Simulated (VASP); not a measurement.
Computed with PBE GGA, VASP's PBE PAW potentials (set 64) (plane waves; VASP).

VASP input:

INCAR:
```
SIGMA=0.05
PREC=Normal
SYSTEM=CaF2 slab of Ge/CaF2
LORBIT=11
LVHAR=.True.
NELM=100
ISMEAR=0
IDIPOL=3
ENCUT=450   # plane-wave cut-off (eV)
EDIFF=1E-6   # SCF stop (eV)
DIPOL=0.5 0.5 0.5
LDIPOL=.True.
LCHARG=.False.
ALGO=Normal
LASPH=.True.   # aspherical one-centre terms
LREAL=Auto   # projection in real space or not
GGA=PE   # PBE
SYMPREC=1E-4
NELMIN=4
LWAVE=.False.
```

**POSCAR**
```
CaF2 slab of Ge/CaF2
1
    4.0008100000     0.0000000000     0.0000000000
   -2.0004050000     3.4648030000     0.0000000000
    0.0000000000     0.0000000000    22.8808310000
F Ca
6 3
Direct
  0.3333330000   0.6666670000   0.3312183186
  0.6666670000   0.3333330000   0.4664980368
  0.0000000000   0.0000000000   0.3980545274
  0.0000000000   0.0000000000   0.6019454726
  0.3333330000   0.6666670000   0.5335019632
  0.6666670000   0.3333330000   0.6687816814
  0.6666670000   0.3333330000   0.3647732854
  0.0000000000   0.0000000000   0.5000000000
  0.3333330000   0.6666670000   0.6352267146
```

### KPOINTS
```
K-points
0
gamma
7 7 1
0 0 0
```

POTCAR, in this order: F Ca_sv (PBE.64 set). Program: vasp_std. Read from the step before: WAVECAR.

Output of the run:

**OSZICAR**
```
       N       E                     dE             d eps       ncg     rms          rms(c)
DAV:   1    -0.512493347720E+02   -0.51249E+02   -0.11437E-04   889   0.132E-01    0.676E-03
DAV:   2    -0.512493339985E+02    0.77347E-06   -0.30517E-05   919   0.342E-02    0.589E-03
DAV:   3    -0.512493320180E+02    0.19806E-05   -0.30706E-06   714   0.175E-02    0.279E-03
DAV:   4    -0.512493296422E+02    0.23757E-05   -0.31369E-06   730   0.239E-02    0.150E-03
DAV:   5    -0.512493289246E+02    0.71756E-06   -0.13942E-06   608   0.105E-02
   1 F= -.51249329E+02 E0= -.51249329E+02  d E =-.163242E-20
```

File OUTCAR:
```
------------------------ aborting loop because EDIFF is reached ----------------------------------------
  FORCE on cell =-STRESS in cart. coord.  units (eV):
  Direction    XX          YY          ZZ          XY          YZ          ZX
  --------------------------------------------------------------------------------------
  Total       -6.8416141     -6.8416137     -1.7095677     -0.0000000     -0.0000000     -0.0000000
  in kB      -34.5597737    -34.5597718     -8.6357212     -0.0000000     -0.0000000     -0.0000000
  external PRESSURE =     -25.9184222 kB  Pullay stress =       0.0000000 kB
  volume of cell :      317.17
      direct lattice vectors                 reciprocal lattice vectors
     4.000810000  0.000000000  0.000000000     0.249949385  0.144308349  0.000000000
    -2.000405000  3.464803000  0.000000000     0.000000000  0.288616698  0.000000000
     0.000000000  0.000000000 22.880831000     0.000000000  0.000000000  0.043704706
 POSITION                                       TOTAL-FORCE (eV/Angst)
 -----------------------------------------------------------------------------------
     -0.00000      2.30987      7.57855        -0.000000      0.000000      0.012577
      2.00041      1.15493     10.67386        -0.000000     -0.000000      0.007916
      0.00000      0.00000      9.10782         0.000000      0.000000      0.001634
      0.00000      0.00000     13.77301         0.000000      0.000000     -0.001634
     -0.00000      2.30987     12.20697         0.000000      0.000000     -0.007916
      2.00041      1.15493     15.30228        -0.000000      0.000000     -0.012577
      2.00041      1.15493      8.34632         0.000000      0.000000     -0.030364
      0.00000      0.00000     11.44042         0.000000      0.000000      0.000000
     -0.00000      2.30987     14.53452         0.000000      0.000000      0.030364
 -----------------------------------------------------------------------------------
    total drift:                                0.000000      0.000000      0.000000
  FREE ENERGIE OF THE ION-ELECTRON SYSTEM (eV)
  ---------------------------------------------------
  free  energy   TOTEN  =       -51.2493289246 eV

  energy  without entropy=      -51.2493289246  energy(sigma->0) =      -51.24932892

 total charge

# of ion       s       p       d       tot
------------------------------------------
    1        1.744   4.356   0.000   6.100
    2        1.746   4.384   0.000   6.130
    3        1.746   4.383   0.000   6.130
    4        1.746   4.383   0.000   6.130
    5        1.746   4.384   0.000   6.130
    6        1.744   4.356   0.000   6.100
    7        2.015   5.854   0.182   8.051
    8        2.017   5.863   0.196   8.076
    9        2.015   5.854   0.182   8.051
--------------------------------------------------
tot         16.520  43.817   0.560  60.897
```
(Selected blocks of OUTCAR.)

At this cut-off the stress carries a Pulay error, which pulls relaxed volumes low.

The cell is a thin slab with vacuum, built from CaF2 (fluorite) and stretched in the plane to match Ge, so the large in-plane stress comes mainly from this strain.
